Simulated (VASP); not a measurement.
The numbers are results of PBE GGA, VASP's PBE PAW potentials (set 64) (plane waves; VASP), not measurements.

Input for VASP

**POSCAR**
```
GaSb
4.3977520
  0.0000000000   0.7071067662   0.7071067662
  0.7071067662   0.0000000000   0.7071067662
  0.7071067662   0.7071067662   0.0000000000
Ga Sb
1 1
Cart
  0.0000000000   0.0000000000   0.0000000000
  0.3535533831   0.3535533831   0.3535533831
```

**INCAR**
```
SYSTEM = GaSb
PREC = Accurate
ENCUT = 520
EDIFF = 1E-6
NELM = 100
ALGO = Normal
LREAL = .FALSE.
LASPH = .TRUE.
ISMEAR = 0
SIGMA = 0.05
GGA = PE
LMAXMIX = 4
LWAVE = .FALSE.
LCHARG = .FALSE.
ICHARG = 11
```

### KPOINTS
```
k-points along high-symmetry lines
15
Line-mode
Reciprocal
  0.000000   0.000000   0.000000 ! GAMMA
 -0.500000  -0.500000   0.000000 ! X

 -0.500000  -0.500000   0.000000 ! X
 -0.375000  -0.375000   0.250000 ! U

 -0.375000  -0.000000   0.375000 ! K
  0.000000   0.000000   0.000000 ! GAMMA

  0.000000   0.000000   0.000000 ! GAMMA
 -0.000000  -0.000000   0.500000 ! L

 -0.000000  -0.000000   0.500000 ! L
 -0.500000  -0.250000   0.250000 ! W

 -0.500000  -0.250000   0.250000 ! W
 -0.500000  -0.500000   0.000000 ! X
```

POTCAR, in this order: Ga_d Sb (PBE.64 set). Program: vasp_std. Read from the step before: CHGCAR.

The run wrote:

OSZICAR:
```
       N       E                     dE             d eps       ncg     rms          rms(c)
DAV:   1     0.787083698475E+02    0.78708E+02   -0.88057E+03  2356   0.167E+03
DAV:   2    -0.682849312980E-01   -0.78777E+02   -0.76193E+02  2655   0.311E+02
DAV:   3    -0.582918415613E+01   -0.57609E+01   -0.56471E+01  2905   0.717E+01
DAV:   4    -0.593298726086E+01   -0.10380E+00   -0.10360E+00  2780   0.108E+01
DAV:   5    -0.593580513314E+01   -0.28179E-02   -0.28178E-02  2975   0.156E+00
DAV:   6    -0.593594269949E+01   -0.13757E-03   -0.13757E-03  3269   0.294E-01
DAV:   7    -0.593594357362E+01   -0.87413E-06   -0.87425E-06  2825   0.237E-02
   1 F= -.59359436E+01 E0= -.59344452E+01  d E =-.299673E-02
```

**OUTCAR**
```
 val. band max:        4.3829505970   @ k =   0.0000   0.0000   0.0000

 cond. band min:       4.6871723954   @ k =   0.0000   0.0000   0.5000



 k-point     1 :       0.0000    0.0000    0.0000
  band No.  band energies     occupation
      1     -10.5643      2.00000
      2     -10.5643      2.00000
      3     -10.5643      2.00000
      4     -10.5218      2.00000
      5     -10.5218      2.00000
      6      -6.7615      2.00000
      7       4.0750      2.00000
      8       4.3829      1.43542
      9       4.3830      1.43540
     10       4.3830      1.43540
     11       7.1690      0.00000
     12       7.1690      0.00000
     13       7.1690      0.00000

 k-point     2 :      -0.0357   -0.0357    0.0000
  band No.  band energies     occupation
      1     -10.5648      2.00000
      2     -10.5641      2.00000
      3     -10.5641      2.00000
      4     -10.5219      2.00000
      5     -10.5218      2.00000
      6      -6.7450      2.00000
      7       3.6407      2.00000
      8       4.3158      1.98667
      9       4.3158      1.98667
     10       4.8054      0.00000
     11       7.1155      0.00000
     12       7.2578      0.00000
     13       7.2578      0.00000

 k-point     3 :      -0.0714   -0.0714    0.0000
  band No.  band energies     occupation
      1     -10.5664      2.00000
      2     -10.5633      2.00000
      3     -10.5633      2.00000
      4     -10.5222      2.00000
      5     -10.5217      2.00000
      6      -6.6955      2.00000
      7       3.0812      2.00000
      8       4.1374      2.00000
      9       4.1374      2.00000
     10       5.3194      0.00000
     11       6.9827      0.00000
     12       7.5009      0.00000
     13       7.5009      0.00000

 k-point     4 :      -0.1071   -0.1071    0.0000
  band No.  band energies     occupation
      1     -10.5688      2.00000
      2     -10.5621      2.00000
      3     -10.5621      2.00000
      4     -10.5226      2.00000
...
```

The density is held fixed in this step, so its total energy and stress have no physical meaning. Unless said otherwise, spin-orbit coupling is left out, though it shifts the bands of the heavy elements here.

The two band edges printed at the top of the OUTCAR don't enclose a gap. The 18 electrons fill nine bands, and at Γ band 10 is degenerate with bands 8 and 9, so PBE gives no gap here. The single level that should be the conduction band's edge at Γ has dropped below this threefold level (band 7, 4.0750 eV). This is a failure of PBE at its own relaxed volume: real GaSb is a semiconductor.

The compound is GaSb in the zinc blende structure. It was relaxed first, which changed the volume by +6 %.
